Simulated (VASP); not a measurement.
Set up this calculation in VASP 6.6.1, as the native input.

* Task: relaxation of cell and atoms
* Functional: PBE
* Potentials or basis: VASP PAW PBE potentials, release 64 (In_d, Bi_d, O)
* Cutoff: 520 eV
* k mesh: 4 × 4 × 3
* Occupations: gaussian, width 0.15 eV
* Spin: no spin polarisation
* Further INCAR settings: PREC = Normal; ALGO = Fast; EDIFF = 0.0001; IBRION = 2; EDIFFG = -0.08; NSW = 24; ISIF = 3

The structure of InBiO4 lies in POSCAR:

```
InBiO4
1.0
    4.7431166800      0.0000000000      0.0000000000
   -2.3715583400      4.1076595400      0.0000000000
    0.0000000000      0.0000000000      5.0162422000
In Bi O
1 1 4
Direct
    0.0000000000      0.0000000000      0.0000000000
    0.3333333300      0.6666666700      0.5000000000
    0.0000000000      0.0000000000      0.6223860300
    0.0000000000      0.0000000000      0.3776139700
    0.3333333300      0.6666666700      0.0000000000
    0.6666666700      0.3333333300      0.5000000000
```

The cell was built by a generator and needn't be a form met in nature.

These files were run (other wordings do the same):

INCAR

```
SYSTEM = InBiO4
PREC = Normal
ENCUT = 520
EDIFF = 1E-4
ISMEAR = 0
SIGMA = 0.15
LREAL = .FALSE.
LASPH = .TRUE.
NELM = 60
ALGO = Fast
ISIF = 3
LWAVE = .FALSE.
LCHARG = .FALSE.
GGA = PE
IBRION = 2
NSW = 24
EDIFFG = -0.08
```

KPOINTS

```
regular mesh
0
G
  4 4 3
  0 0 0
```

Potentials or basis: VASP PAW PBE potentials, release 64 (In_d, Bi_d, O).

Run with:

```console
$ cat potpaw_PBE.64/In_d/POTCAR potpaw_PBE.64/Bi_d/POTCAR potpaw_PBE.64/O/POTCAR > POTCAR
$ mpirun -np 1 vasp_std > vasp.out
```

It gave:

| Item | Value |
| --- | --- |
| Relaxed volume | 13.48 Å³/atom |
| Relaxed cell | a = 3.768 Å, b = 3.768 Å, c = 6.576 Å, α = 90.00°, β = 90.00°, γ = 120.00° |
| Space group after relaxing (to 0.05 Å) | P-6m2 (No. 187) |
| Energy gained by relaxing | 772.2 meV/atom |
| Ionic steps | 12 |
| Pressure after relaxing | -0.3 GPa |
| Largest force after relaxing | 0.073 eV/Å |
| Band gap on the k mesh | none (metal or under the smearing width) |

Caveat: the k mesh is coarse (spacing up to 0.42 Å⁻¹), so the values aren't converged; the standard files for N, O and F lose accuracy on very short bonds; the volume moved by over 15 % at a fixed basis, so the end points are rough; spin-orbit coupling is left out, which moves the levels of the heavy elements.

Run time: 110 s on 1 thread of AMD EPYC 9R45 (Zen 5) (shared host), peak memory 0.14 GiB.
